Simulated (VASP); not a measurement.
A convergence study with VASP on InAs (zinc blende): one setting is varied, all else stays as given below, so the limit is that of these other settings.

```xyz
2
Lattice="0.0000 3.0300 3.0300 3.0300 0.0000 3.0300 3.0300 3.0300 0.0000" Properties=species:S:1:pos:R:3 pbc="T T T"
In     0.0000     0.0000     0.0000
As     1.5150     1.5150     1.5150
```

Level of theory: LDA (Ceperley-Alder, Perdew-Zunger), VASP's LDA PAW potentials (set 64) (plane waves; VASP). The tightest run used: 550 eV cut-off, 13×13×13 Monkhorst-Pack mesh, Gaussian smearing of 0.050 eV, potentials In_d As.

| setting | E (eV/atom) | pressure (GPa) | irreducible k-points |
|---|---|---|---|
| 1×1×1 mesh | 2.7560 | 63.80 | 1 |
| 2×2×2 mesh | -4.4448 | -0.61 | 2 |
| 3×3×3 mesh | -4.2773 | 0.93 | 4 |
| 4×4×4 mesh | -4.5122 | -0.85 | 10 |
| 5×5×5 mesh | -4.4884 | -0.64 | 10 |
| 6×6×6 mesh | -4.5139 | -0.84 | 28 |

### Question
These are the cheaper rows. Estimate the results at 13×13×13 mesh, and how far the last row shown lies from them.

### Answer

```tsv
quantity	tightest run	last row shown is off by
E (eV/atom)	-4.5140	0.0001
pressure (GPa)	-0.83	-0.01
```

The compound is InAs in the zinc blende structure. The cell was not relaxed at this level.
